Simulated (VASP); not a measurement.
All values below come from r2SCAN meta-GGA with spin-orbit coupling, VASP's PBE PAW potentials (set 64) (plane waves; VASP 6.6.1).

VASP ran on this input.

File KPOINTS_OPT:
```
k-points along high-symmetry lines
8
Line-mode
Reciprocal
  0.000000   0.000000   0.000000 ! GAMMA
  0.000000   0.500000   0.000000 ! X

  0.000000   0.500000   0.000000 ! X
  0.500000   0.500000   0.000000 ! M

  0.500000   0.500000   0.000000 ! M
  0.000000   0.000000   0.000000 ! GAMMA

  0.000000   0.000000   0.000000 ! GAMMA
  0.500000   0.500000   0.500000 ! R

  0.500000   0.500000   0.500000 ! R
  0.000000   0.500000   0.000000 ! X

  0.500000   0.500000   0.500000 ! R
  0.500000   0.500000   0.000000 ! M
```

INCAR:
```
LASPH=.TRUE.   ! aspherical one-centre terms
MAGMOM=0 0 0
PREC=Accurate
LCHARG=.FALSE.
ALGO=Normal
SIGMA=0.05   ! width (eV)
ENCUT=400
LMIXTAU=.TRUE.
ISMEAR=0   ! Gaussian
NELM=100   ! most electronic steps
LSORBIT=.TRUE.
LMAXMIX=6
METAGGA=R2SCAN
LREAL=.FALSE.
LWAVE=.FALSE.
GGA_COMPAT=.FALSE.
EDIFF=1E-6
SYSTEM=W
```

**KPOINTS**
```
Regular mesh
0
gamma
 12 12 12
```

POSCAR:
```
W
1
    2.6212390157    -0.0000000000     0.0000000000
    0.0000000000     2.6212390157     0.0000000000
   -0.0000000000    -0.0000000000     2.6212390157
W
1
Direct
  0.0000000000   0.0000000000   0.0000000000
```

POTCAR, in this order: W_sv (PBE.64 set). Program: vasp_ncl.

Output

### OUTCAR
```
 ion  position               nearest neighbor table
   1  0.000  0.000  0.000-
  LATTYP: Found a simple cubic cell.
 ALAT       =     2.6212390157
 Subroutine PRICEL returns:
 Original cell was already a primitive cell.
 Subroutine GETGRP returns: Found 48 space group operations
The static configuration has the point symmetry O_h .
The dynamic configuration has the point symmetry O_h .
The overall configuration has the point symmetry O_h .
 Subroutine INISYM returns: Found 48 space group operations
 Subroutine IBZKPT returns following result:
 Found     84 irreducible k-points:

 Following reciprocal coordinates:
            Coordinates               Weight
  0.000000  0.000000  0.000000      1.000000
  0.083333  0.000000  0.000000      6.000000
  0.166667  0.000000  0.000000      6.000000
  0.250000  0.000000  0.000000      6.000000
  0.333333  0.000000  0.000000      6.000000
  0.416667  0.000000  0.000000      6.000000
  0.500000  0.000000  0.000000      3.000000
  0.083333  0.083333  0.000000     12.000000
  0.166667  0.083333  0.000000     24.000000
...
```

**OSZICAR**
```
       N       E                     dE             d eps       ncg     rms          rms(c)
DAV:   1     0.844194951683E+02    0.84419E+02   -0.69768E+03  3712   0.126E+03
DAV:   2    -0.509137913682E+02   -0.13533E+03   -0.13073E+03  4234   0.401E+02
DAV:   3    -0.548866345562E+02   -0.39728E+01   -0.39295E+01  4204   0.718E+01
DAV:   4    -0.549176669456E+02   -0.31032E-01   -0.31019E-01  4014   0.685E+00
DAV:   5    -0.549180958958E+02   -0.42895E-03   -0.42895E-03  4104   0.775E-01    0.198E+01
DAV:   6    -0.503103909324E+02    0.46077E+01   -0.20229E+00  3886   0.201E+01    0.454E+00
DAV:   7    -0.507449959685E+02   -0.43461E+00   -0.10488E-01  3744   0.411E+00    0.304E+00
DAV:   8    -0.506150440932E+02    0.12995E+00   -0.72532E-02  3834   0.340E+00    0.789E-01
DAV:   9    -0.506289838220E+02   -0.13940E-01   -0.47210E-02  3712   0.241E+00    0.113E+00
DAV:  10    -0.506425567793E+02   -0.13573E-01   -0.66868E-03  3952   0.879E-01    0.639E-01
DAV:  11    -0.506441781749E+02   -0.16214E-02   -0.70751E-04  3832   0.310E-01    0.377E-01
DAV:  12    -0.506447449225E+02   -0.56675E-03   -0.16589E-03  3922   0.406E-01    0.196E-02
DAV:  13    -0.506449403099E+02   -0.19539E-03   -0.14616E-04  3750   0.127E-01    0.903E-03
DAV:  14    -0.506449399886E+02    0.32124E-06   -0.75723E-06  3376   0.259E-02
   1 F= -.50644940E+02 E0= -.50644228E+02  d E =-.142472E-02  mag=     0.0000    -0.0000     0.0000
       N       E                     dE             ncg
```

File OUTCAR:
```
------------------------ aborting loop because EDIFF is reached ----------------------------------------
  FORCE on cell =-STRESS in cart. coord.  units (eV):
  Direction    XX          YY          ZZ          XY          YZ          ZX
  --------------------------------------------------------------------------------------
  Total        0.2023111      0.2023111      0.2023111      0.0000000      0.0000000     -0.0000000
  in kB       17.9974243     17.9974243     17.9974243      0.0000000      0.0000000     -0.0000000
  external PRESSURE =      17.9974243 kB  Pullay stress =       0.0000000 kB
  volume of cell :       18.01
      direct lattice vectors                 reciprocal lattice vectors
     2.621239016  0.000000000  0.000000000     0.381498976  0.000000000  0.000000000
     0.000000000  2.621239016  0.000000000     0.000000000  0.381498976  0.000000000
     0.000000000  0.000000000  2.621239016     0.000000000  0.000000000  0.381498976
 POSITION                                       TOTAL-FORCE (eV/Angst)
 -----------------------------------------------------------------------------------
      0.00000      0.00000      0.00000         0.000000      0.000000      0.000000
 -----------------------------------------------------------------------------------
    total drift:                                0.000000      0.000000      0.000000
  FREE ENERGIE OF THE ION-ELECTRON SYSTEM (eV)
  ---------------------------------------------------
  free  energy   TOTEN  =       -50.6449399886 eV

  energy  without entropy=      -50.6435152704  energy(sigma->0) =      -50.64422763

 Ion:    1  E_soc:     -1.5983225
```
(Selected blocks of OUTCAR.)

### OUTCAR
```
 val. band max:        9.4747274237   @ k =   0.4167   0.2500   0.2500

 cond. band min:       9.5554653284   @ k =   0.4167   0.3333   0.1667


 Fermi energy:         9.5457774981

 k-point     1 :       0.0000    0.0000    0.0000
  band No.  band energies     occupation
      1     -66.5486      1.00000
      2     -66.5486      1.00000
      3     -35.5369      1.00000
      4     -35.5369      1.00000
      5     -26.5488      1.00000
      6     -26.5488      1.00000
      7     -26.5488      1.00000
      8     -26.5488      1.00000
      9       0.3986      1.00000
     10       0.3986      1.00000
     11       4.6942      1.00000
     12       4.6942      1.00000
     13       4.6942      1.00000
     14       4.6942      1.00000
     15      14.3618      0.00000
     16      14.3618      0.00000
     17      14.3618      0.00000
     18      14.3618      0.00000
     19      15.0673      0.00000
     20      15.0673      0.00000
     21      24.4129      0.00000
     22      24.4129      0.00000

 k-point     2 :       0.0833    0.0000    0.0000
  band No.  band energies     occupation
      1     -66.5409      1.00000
      2     -66.5409      1.00000
      3     -35.5554      1.00000
      4     -35.5554      1.00000
      5     -26.6310      1.00000
      6     -26.6310      1.00000
      7     -26.5382      1.00000
      8     -26.5382      1.00000
      9       0.6391      1.00000
     10       0.6391      1.00000
     11       4.7562      1.00000
     12       4.7562      1.00000
     13       4.9511      1.00000
     14       4.9511      1.00000
     15      13.9761      0.00000
     16      13.9761      0.00000
     17      14.1930      0.00000
     18      14.1930      0.00000
     19      14.8690      0.00000
     20      14.8690      0.00000
     21      23.8245      0.00000
     22      23.8245      0.00000

 k-point     3 :       0.1667    0.0000    0.0000
  band No.  band energies     occupation
      1     -66.5199      1.00000
...
```

The structure was generated: W was put into the simple-cubic type (Pm-3m), which is hypothetical here (tungsten is body-centred cubic). It was relaxed first. The valence and conduction band edges printed above are those of the 12×12×12 mesh alone and don't mean a gap: with the high-symmetry path included, the bands leave none, and the crystal is a metal.
